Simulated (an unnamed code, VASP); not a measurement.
# TiTe2 in two plane-wave programs, part 2 of 2

Wanted: the spread between two codes on one cell, functional and k mesh. The cell is taken from a series of runs on this material, whose earlier steps may have relaxed, scaled, displaced or heated it; both programs get it as it stands.

VASP 6.6.1 and the unnamed code.

So far: The structure; VASP: zone-centre phonons, PBE, pair 1.

**3. The unnamed code: zone-centre phonons, PBE, pair 1**

Level of this step: the unnamed code beside VASP: Kohn-Sham DFT, plane waves, PBE (unnamed code).

The unnamed code runs on its PAW soft_1 files.

The same cell, functional, mesh and smearing now go to the unnamed code, which takes its cutoff from its data sets.

input.yaml reads:

```yaml
crystal:
  lattice:
    - [3.7539879042, 0.0, 0.0]
    - [-1.8769939521, 3.2510488906, 0.0]
    - [0.0, 0.0, 30.424]
  atoms:
    - { symbol: Ti, position: [0.0, 0.0, 0.328687878] }
    - { symbol: Te, position: [0.3333333333, 0.6666666667, 0.3859427272] }
    - { symbol: Te, position: [0.6666666667, 0.3333333333, 0.2714330288] }
  periodic: [true, true, false]
kpoints:
  mp_grid: { grid: [12, 12, 1] }
hamiltonian:
  xc: pbe
  pseudopotentials: { kind: paw, paw: { folder: soft_1 } }
scf:
  occupations: { method: methfessel_paxton, width: 0.2 }
output:
  eigenvalues: true
phonons:
  method: dfpt
```

Command:

```
> dft run input.yaml --threads 8 --pin off --max-ram 16384MiB --backend cpu --events-out ev --progress --plain --runs-dir out
```

Numbers of over 12 decimals in the logs are rounded to 6 here.

Output:

```text
Warning: crystal.symmetry: narrowed to the stabiliser of the run's FFT grids — unitary ops 12 → 6. A phonons.method: dfpt run fills in the rows of the dynamical matrix that it does not solve by its symmetry operations, which is exact only for operations that map its FFT grids onto themselves: filled in by any other, the frequencies could depend on the order in which like atoms are typed, or, by more than the grids' own error, on where the crystal sits among the grids' points. Excluded: 6 operations. The run can therefore solve more perturbations, solve them on more k-points, or both, and cost more. [rest of the remark cut]
Engine: dft, x86_64-unknown-linux-gnu
Pseudopotentials: kind: paw
Pseudopotential: Ti, paw, valence charge 12, recommended cutoff 420 eV (normal), soft_1/Ti.paw
Pseudopotential: Te, paw, valence charge 16, recommended cutoff 420 eV (normal), soft_1/Te.paw
Functional definition: PBE
  parameter kappa = 0.804
  parameter beta = 0.066725
  exchange = pbe_x(kappa = kappa, mu = beta*pi^2/3)
  correlation = pbe_c(beta = beta)
Crystal: 3 atoms, lattice volume = 371.307 Å³
Basis set: ecut = 420 eV, 7313 PW (Γ), exchange–correlation on 54×54×432 points (8 copies of the dense FFT grid, shifted against one another)
Bands: 27, of which v1, the nominal top of the filled ones, is band 22 counted from 1 (21 counted from 0)
Symmetry: 12 space group operations
k-points: 43 of 144 (irreducible under 2 space group operations, time reversal used)
Non-local potential: Ti, projectors of the file, l = 0: 3, l = 1: 2, l = 2: 3, l = 3: 1
Non-local potential: Te, projectors of the file, l = 0: 2, l = 1: 2, l = 2: 2, l = 3: 1
PAW form: soft (Blöchl's): semilocal exchange-correlation on the pseudo side does not see the compensation charge
PAW one-centre angular grid: Ti, 590 points (default); XC on 64 Gauss nodes
PAW one-centre angular grid: Te, 590 points (default); XC on 64 Gauss nodes
Initial density: superposition of atomic densities (neutral atoms: chi_scale 0, normalization atom)
Initial wavefunctions: pseudopotential atomic-orbital guess
Functional: x = pbe(κ = 0.804, μ = 0.219515), c = pbe(β = 0.066725)
SCF iter   1: F=—  HF=-16462.154143 eV  |F-HF|=—  |Δ(HF+E_count)|=         —  Δρ=1.33e-2  dr2=1.44e0  ethr=3.10e-3  ⟨swp⟩=13.2  Hψ=7604  notcnv=0
preconditioner: auto → LDOS  [metal: Δε(μ)=0.055 eV  Ē_g=6.224 eV  σ=0.200 eV  W_gap=0.23  n_scr=18 (ndim 8)  ℏωp=7.7 eV  f_vac=0.743  D(μ)=1.11/eV (n_scr^D=6)  β→1.0]
SCF iter   2: F=—  HF=-16462.528192 eV  |F-HF|=—  |Δ(HF+E_count)|=   3.74e-1  S|Δr|=    0.00e0  Δρ=1.29e-2  dr2=4.24e0  ethr=3.10e-3  ⟨swp⟩=4.2  Hψ=3158  notcnv=0  recentre
SCF iter   3: F=—  HF=-16461.880869 eV  |F-HF|=—  |Δ(HF+E_count)|=   6.47e-1  S|Δr|=    0.00e0  Δρ=4.66e-3  dr2=2.31e-1  ethr=3.10e-3  ⟨swp⟩=4.5  Hψ=2999  notcnv=0
SCF iter   4: F=—  HF=-16461.853836 eV  |F-HF|=—  |Δ(HF+E_count)|=   2.70e-2  S|Δr|=    0.00e0  Δρ=1.97e-3  dr2=1.99e-2  ethr=5.24e-4  ⟨swp⟩=2.4  Hψ=1916  notcnv=0
SCF iter   5: F=—  HF=-16461.850535 eV  |F-HF|=—  |Δ(HF+E_count)|=   3.30e-3  S|Δr|=    0.00e0  Δρ=2.80e-4  dr2=1.77e-4  ethr=4.53e-5  ⟨swp⟩=3.3  Hψ=2111  notcnv=0
SCF iter   6: F=—  HF=-16461.850739 eV  |F-HF|=—  |Δ(HF+E_count)|=   2.05e-4  S|Δr|=    0.00e0  Δρ=7.63e-5  dr2=1.96e-5  ethr=4.02e-7  ⟨swp⟩=3.3  Hψ=2602  notcnv=0
SCF iter   7: F=—  HF=-16461.850754 eV  |F-HF|=—  |Δ(HF+E_count)|=   1.48e-5  S|Δr|=    0.00e0  Δρ=2.00e-5  dr2=1.64e-6  ethr=4.45e-8  ⟨swp⟩=3.0  Hψ=2463  notcnv=0
SCF iter   8: F=—  HF=-16461.850822 eV  |F-HF|=—  |Δ(HF+E_count)|=   6.82e-5  S|Δr|=    0.00e0  Δρ=5.45e-6  dr2=1.64e-7  ethr=3.73e-9  ⟨swp⟩=3.6  Hψ=2550  notcnv=0
SCF iter   9: F=—  HF=-16461.850823 eV  |F-HF|=—  |Δ(HF+E_count)|=   1.23e-7  S|Δr|=    0.00e0  Δρ=7.11e-7  dr2=1.63e-9  ethr=3.73e-10  ⟨swp⟩=3.3  Hψ=2479  notcnv=0
SCF iter  10: F=—  HF=-16461.850823 eV  |F-HF|=—  |Δ(HF+E_count)|=   1.22e-8  S|Δr|=    0.00e0  Δρ=2.32e-7  dr2=2.40e-10  ethr=3.71e-12  ⟨swp⟩=4.1  Hψ=3036  notcnv=0
SCF iter  11: F=-16461.850823 eV  HF=-16461.850823 eV  |F-HF|=1.89e-10  |Δ(HF+E_count)|=   1.56e-9  S|Δr|=    0.00e0  Δρ=3.38e-8  dr2=7.50e-12  ethr=1.00e-12  ⟨swp⟩=12.8  Hψ=9515  notcnv=0
SCF 1 converged in 11 iterations: F = -16461.850823 eV  dr2 = 7.50e-12
  greatest PAW one-centre occupation: 0.999 electrons in one spin orbital (limit 2), on the Ti atom at site 0 (counted from 0), in its partial waves of l = 0
DFPT response loops at Γ: preconditioner auto → none (partly filled bands, converged f_vac=0.750); β = 0.50; Broyden in place of MSR1
SCF converged after 11 iterations
Stability not checked: this state was not tested for a lower state beside it, because cold or Methfessel-Paxton smearing, or corrected tetrahedra, fill the levels in a way that the test cannot read (fill_not_monotonic; see scf.lower_state_search)
Free energy (F): -16461.850823 eV
Harris-Foulkes:  -16461.850823 eV  (|F-HF|=1.89e-10)
Internal energy: -16461.854846 eV  (E = F + TS)
E sigma→0 (E₀):  -16461.851828 eV
Entropy (-TS):   0.004024 eV (1.341 meV/atom)
Fermi energy:    -4.838960 eV
--- Per-component energies (eV) ---
  E_band       = -1328.457569
  E_kinetic    = 623.216089
  E_local      = -87367.784688  (includes V_loc(G=0)·N_el)
  E_nonlocal   = 193.241695
  E_hartree    = 43269.246230
  E_xc         = -360.214949
  E_vxc        = -348.159299  (∫ρ·V_xc dr)
  E_paw        = -10385.684377  (= ΣΔE_a)
  E_vpaw       = -967.464270  (= ΣTr[D̂ρ^β])
  E_aug_tail   = 0.000105  (compensation charges beyond the density's cutoff)
  E_ewald      = 37566.125048
  E_smearing   = 0.004024  (= −TS)
  E_closure    = 0.000000  (closes the sum)
  Σ components = -16461.850823   (vs F -16461.850823, Δ=0.00e0)
--- Band table (eV; the first three rows and the last of 43) ---
  k-point 0: bands = [... 18 lower, -6.3069, -6.2712, -4.4164, -4.4164, -4.3395, -3.6978, -3.6978, -1.4832, ... 1 higher]
  k-point 1: bands = [... 18 lower, -6.2965, -5.9301, -4.8839, -4.6422, -4.3898, -3.6837, -3.5466, -1.9351, ... 1 higher]
  k-point 2: bands = [... 18 lower, -6.2842, -6.0315, -5.7260, -5.0130, -4.4855, -3.6123, -3.3992, -2.5336, ... 1 higher]
  k-point 42: bands = [... 18 lower, -7.4913, -7.1201, -7.0842, -6.4677, -3.9617, -3.7417, -3.4611, -2.8658, ... 1 higher]
--- Phonons (Γ-DFPT): 6 representative perturbations + reference, on 43 of 144 k-points (Σ response iterations 31) ---
  ASR residual: 1.144e-4 → 0.000e0 eV/Å²; symmetrization residual: 2.406e-5 eV/Å²
  The last average, over the group as it would stand without the narrowing to the FFT grids, took up to 3.220e-6 eV/Å² of the zone centre's force constants
  ASR residual per site (eV/Å²): 1.14e-4 4.08e-5 3.46e-5
  Γ frequencies (cm⁻¹): 0.00 0.00 0.00 92.21 92.21 134.03 155.11 155.11 261.80
  non-analytic LO–TO correction: not included (Born effective charges unavailable; polar crystals: no LO–TO splitting at Γ)
```

Elapsed: 21 s, on 8 threads of AMD EPYC 9B45 (Zen 5), shared host; peak memory 2 GiB.

The column dr2 measures how far the density is from self-consistency, as an energy; F and HF (Harris–Foulkes) agree once it is small.

**4. Comparison**

Known differences besides the potentials themselves: the unnamed code cuts the interaction across the vacuum, VASP repeats the sheet without a dipole correction; the data sets hold 44 valence electrons in the unnamed code (on its PAW soft_1 files) and 24 in VASP; the cutoff is 420 eV in the unnamed code and 500 eV in VASP. Total energies have different zeros and are not compared.

Both answers:

```tsv
quantity	unnamed code	VASP	difference
optical mode 1 to 2 (cm⁻¹)	92.2	92.4	-0.17 %
optical mode 3 (cm⁻¹)	134.0	133.9	+0.09 %
optical mode 4 to 5 (cm⁻¹)	155.1	155.6	-0.29 %
optical mode 6 (cm⁻¹)	261.8	261.9	-0.02 %
```

Modes are paired by rising frequency, not by their patterns, so a pair may set unlike modes beside each other; they are those without the splitting of longitudinal modes. Where the cell holds vacuum, a pressure given here is an average over it and none of the material.

**5. VASP: zone-centre phonons, PBE, pair 2**

Second derivatives magnify differences that forces hide, and they need a tight electronic threshold.

INCAR reads:

```
SYSTEM = TiTe2
PREC = Accurate
ENCUT = 500
EDIFF = 1E-08
NELM = 120
ISMEAR = 1
SIGMA = 0.2
LREAL = .FALSE.
ALGO = Normal
GGA = PE
NBANDS = 18
LASPH = .TRUE.
LORBIT = 11
LWAVE = .FALSE.
LCHARG = .FALSE.
ISIF = 2
IBRION = 8
GGA_COMPAT = .FALSE.
NELMDL = -8
KPAR = 2
```

POSCAR reads:

```
TiTe2
1.0
    3.7915277833      0.0000000000      0.0000000000
   -1.8957638916      3.2510488906      0.0000000000
    0.0000000000      0.0000000000     30.4240000000
Ti Te
1 2
Direct
    0.0000000000      0.0000000000      0.3286878780
    0.3341590914      0.6683181828      0.3856699241
    0.6658409086      0.3316818172      0.2717058319
```

KPOINTS reads:

```
Automatic mesh
0
Gamma
12 12 1
0 0 0
```

Potentials, in the order of the species: Ti_sv and Te (PBE family, release 64).

Command:

```
> mpirun -np 2 vasp_std
```

Output:

```text
[... set-up lines as in an earlier step ...]
 entering main loop
       N       E                     dE             d eps       ncg     rms          rms(c)
DAV:   1     0.148346599463E+03    0.14835E+03   -0.99797E+03  1892   0.943E+02
DAV:   2     0.133144090516E+01   -0.14702E+03   -0.14453E+03  2042   0.219E+02
DAV:   3    -0.173885903057E+02   -0.18720E+02   -0.18607E+02  2844   0.712E+01
DAV:   4    -0.184817483005E+02   -0.10932E+01   -0.10882E+01  2108   0.169E+01
[...]
DAV:  30    -0.161851548806E+02   -0.13797E-06   -0.64941E-10  1394   0.134E-04    0.111E-04
DAV:  31    -0.161851549367E+02   -0.56044E-07    0.69519E-12  1250   0.145E-04    0.328E-05
DAV:  32    -0.161851549447E+02   -0.80545E-08    0.66962E-10  1024   0.525E-05
   1 F= -.16185155E+02 E0= -.16186487E+02  d E =0.399619E-02
 Linear response reoptimize wavefunctions to high precision
DAV:   1    -0.161851549471E+02   -0.23388E-08    0.72389E-10  1226   0.236E-05
DAV:   2    -0.161851549470E+02    0.58208E-10    0.75025E-10   984   0.880E-06
 Linear response DOF=           6
 Linear response progress:
[...]
RMM:  12    -0.414863958528E-01    0.55855E-07   -0.51552E-08  4088   0.315E-04    0.249E-05
RMM:  13    -0.414863982627E-01   -0.24099E-08   -0.15108E-07  4185   0.182E-04    0.986E-06
RMM:  14    -0.414864003880E-01   -0.21254E-08    0.13927E-08  4151   0.106E-04    0.760E-06
 first order change of Fermi-energy  -0.23917E-02
 force on displaced ion       2 direction 2 :  -0.000  -2.846  -0.069
 Linear response progress:
  Degree of freedom:   6/  6
       N       E                     dE             d eps       ncg     rms          rms(c)
RMM:   1    -0.817405822124E-01   -0.81741E-01    0.35628E-02  3683   0.122E+00
RMM:   2    -0.801176191623E-01    0.16230E-02   -0.48082E-03  3370   0.357E-01    0.115E-01
RMM:   3    -0.803207551717E-01   -0.20314E-03   -0.91436E-04  3082   0.208E-01    0.115E-01
RMM:   4    -0.802314346713E-01    0.89321E-04   -0.40362E-04  3046   0.158E-01    0.513E-02
[...]
RMM:  18    -0.803042055528E-01    0.37691E-08   -0.10201E-07  4065   0.514E-05    0.513E-06
RMM:  19    -0.803042114579E-01   -0.59050E-08   -0.15601E-07  3639   0.510E-05    0.865E-06
RMM:  20    -0.803042097129E-01    0.17449E-08   -0.49653E-08  3903   0.343E-05    0.937E-06
 first order change of Fermi-energy   0.22966E+00
 force on displaced ion       2 direction 3 :  -0.000  -0.060  -6.653
 Linear response finished
```

OUTCAR, selected parts (step 5):

```text
  Total       -0.3477420     -0.0893947      0.0185919     -0.0000000     -0.0000384     -0.0000000
  in kB       -1.4856405     -0.3819162      0.0794293     -0.0000000     -0.0001642     -0.0000000
  external PRESSURE =      -0.5960425 kB  Pullay stress =       0.0000000 kB

 POSITION                                       TOTAL-FORCE (eV/Angst)
 -----------------------------------------------------------------------------------
      0.00000      0.00000     10.00000         0.000000      0.000000      0.000000
      0.00000      2.17274     11.73362         0.000000      0.000034      0.009064
      1.89576      1.07831      8.26638        -0.000000     -0.000034     -0.009064
 -----------------------------------------------------------------------------------
    total drift:                                0.000000      0.000000     -0.000066

[... 2 further parts left out ...]
```

**6. The unnamed code: zone-centre phonons, PBE, pair 2**

The same cell, functional, mesh and smearing now go to the unnamed code, which takes its cutoff from its data sets.

The cell is taken from a series of runs on this material, whose earlier steps may have relaxed, scaled, displaced or heated it; both programs get it as it stands.

input.yaml, the sections that differ from step 3:

```yaml
crystal:
  lattice:
    - [3.7915277833, 0.0, 0.0]
    - [-1.8957638916, 3.2510488906, 0.0]
    - [0.0, 0.0, 30.424]
  atoms:
    - { symbol: Ti, position: [0.0, 0.0, 0.328687878] }
    - { symbol: Te, position: [0.3341590914, 0.6683181828, 0.3856699241] }
    - { symbol: Te, position: [0.6658409086, 0.3316818172, 0.2717058319] }
  periodic: [true, true, false]
# kpoints, hamiltonian, scf, output, phonons: as in step 3
```

Command:

```
> dft run input.yaml --threads 8 --pin off --max-ram 16384MiB --backend cpu --events-out ev --progress --plain --runs-dir out
```

Output:

```text
[...]
Crystal: 3 atoms, lattice volume = 375.020 Å³
Basis set: ecut = 420 eV, 7361 PW (Γ), exchange–correlation on 54×54×432 points (8 copies of the dense FFT grid, shifted against one another)
Bands: 27, of which v1, the nominal top of the filled ones, is band 22 counted from 1 (21 counted from 0)
Symmetry: 4 space group operations
[...]
k-point 2: bands = [... 18 lower, -6.3708, -6.0264, -5.7040, -5.0990, -4.4913, -3.6466, -3.4815, -2.5558, ... 1 higher]
  k-point 42: bands = [... 18 lower, -7.5154, -7.1368, -7.0814, -6.4587, -3.9930, -3.7569, -3.5538, -2.8794, ... 1 higher]
[...]
ASR residual: 6.104e-5 → 0.000e0 eV/Å²; symmetrization residual: 4.023e-5 eV/Å²
[...]
ASR residual per site (eV/Å²): 6.10e-5 2.81e-5 2.01e-5
  Γ frequencies (cm⁻¹): 0.00 0.00 0.00 92.24 92.36 133.41 149.80 151.42 258.70
[...]
[key lines of the parts left out:]
SCF converged after 12 iterations
Free energy (F): -16461.849133 eV
Fermi energy:    -4.858309 eV
```

Elapsed: 29 s, on 8 threads of AMD EPYC 9B45 (Zen 5), shared host; peak memory 2.1 GiB.

**7. Comparison**

What differs besides the data sets and the points named for the pairs above, as far as they apply: the data sets hold 44 valence electrons in the unnamed code (on its PAW soft_1 files) and 24 in VASP. Total energies have different zeros and are not compared.

The two programs side by side:

```tsv
quantity	unnamed code	VASP	difference
optical mode 1 to 2 (cm⁻¹)	92.2	92.3	-0.07 %
optical mode 3 (cm⁻¹)	133.4	133.3	+0.06 %
optical mode 4 (cm⁻¹)	149.8	150.2	-0.25 %
optical mode 5 (cm⁻¹)	151.4	151.6	-0.10 %
optical mode 6 (cm⁻¹)	258.7	258.8	-0.03 %
```

Modes are paired by rising frequency, not by their patterns, so a pair may set unlike modes beside each other; they are those without the splitting of longitudinal modes. Where the cell holds vacuum, a pressure given here is an average over it and none of the material.

**8. What came out**

| Property | Result |
| --- | --- |
| r.m.s. difference of the optical zone-centre modes, each program's sorted by frequency (zone-centre phonons, PBE, pair 1) | 0.28 cm⁻¹ |
| r.m.s. difference of the optical zone-centre modes, each program's sorted by frequency (zone-centre phonons, PBE, pair 2) | 0.17 cm⁻¹ |

**Reading.** The r.m.s. difference of the optical zone-centre modes, each program's sorted by frequency is 0.28 cm⁻¹ (zone-centre phonons, PBE, pair 1). The data sets hold unlike numbers of valence electrons (44 in the unnamed code and 24 in VASP), so part of the differences may come from the potentials. Such differences can come from data sets, numerical settings and the points named under the comparisons, not from the functional's error against experiment.

[Lines on the potential files, build, host, timing and source positions are cut from VASP's logs without a mark.]

[Logs are printed without paths, hosts, clocks, repeated set-up lines and the standing remarks that a program may print on its own settings, such as how far it seeks lower states.]

[Hosts, paths, dates, database ids (printed as entryN), source tags and the programs' standing remarks are cut or masked in the printed files.]

[VASP runs that did not converge can be left out without a line of their own.]
